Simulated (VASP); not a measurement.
All values below come from r2SCAN meta-GGA, VASP's PBE PAW potentials (set 64) (plane waves; VASP).

VASP input:

### INCAR
```
SYSTEM=AlB2
PREC=Accurate; ENCUT=600; LREAL=.FALSE.
LASPH=.TRUE.
EDIFF=1E-7; NELM=100; ALGO=Normal
LMIXTAU=.TRUE.
ISMEAR=1; SIGMA=0.1
METAGGA=R2SCAN
IBRION=2; NSW=40; ISIF=3
EDIFFG=-0.01; PSTRESS=20
LWAVE=.FALSE.; LCHARG=.FALSE.
```

POSCAR:
```
AlB2
1.0
  1.4942341747  -2.5880890536   0.0000000000
  1.4942341747   2.5880890536   0.0000000000
  0.0000000000   0.0000000000   3.2706443878
Al B
1 2
Cartesian
  0.0000000000   0.0000000000   3.2706443878
  1.4942341747   0.8626980766   1.6353221939
  1.4942341747  -0.8626980766   1.6353221939
```

File KPOINTS:
```
Automatic mesh
0
Gamma
12 12 10
0 0 0
```

POTCAR, in this order: Al B (PBE.64 set). Program: vasp_std.

### Question
What does the run give for the energy per atom (σ→0), volume per atom, band gap (on the k-mesh)?

### Answer

- energy per atom (σ→0) = -693.8 kJ/mol of atoms
- band gap (on the k-mesh) = none (metal, semimetal or under 0.01 eV)
- volume per atom = 8.35 Å³/atom

**OSZICAR**
```
...
DAV:   1    -0.215732731423E+02   -0.24307E-03   -0.28519E-04  2568   0.180E-01    0.113E-02
DAV:   2    -0.215732699754E+02    0.31669E-05   -0.83160E-06  2192   0.258E-02    0.577E-03
DAV:   3    -0.215732673168E+02    0.26586E-05   -0.42446E-06  2312   0.134E-02    0.175E-03
DAV:   4    -0.215732671000E+02    0.21679E-06   -0.46391E-07  1944   0.864E-03    0.963E-04
DAV:   5    -0.215732663492E+02    0.75077E-06   -0.52505E-07  1912   0.846E-03    0.352E-04
DAV:   6    -0.215732667581E+02   -0.40888E-06   -0.10499E-07   968   0.375E-03    0.117E-04
DAV:   7    -0.215732667481E+02    0.99869E-08   -0.32243E-09   944   0.752E-04
   5 F= -.21260584E+02 E0= -.21260624E+02  d E =0.882343E-07
```

The compound is AlB2 in the AlB2 type structure. This run relaxes it under an external pressure of 2 GPa. F and E0 in the last line of OSZICAR include the pressure-volume term (they are enthalpies), while the energy per atom in the answer leaves it out. Symmetry was kept, so distortions that lower it aren't found. The electron count is odd and the run is not spin-polarised, which forces a metal.
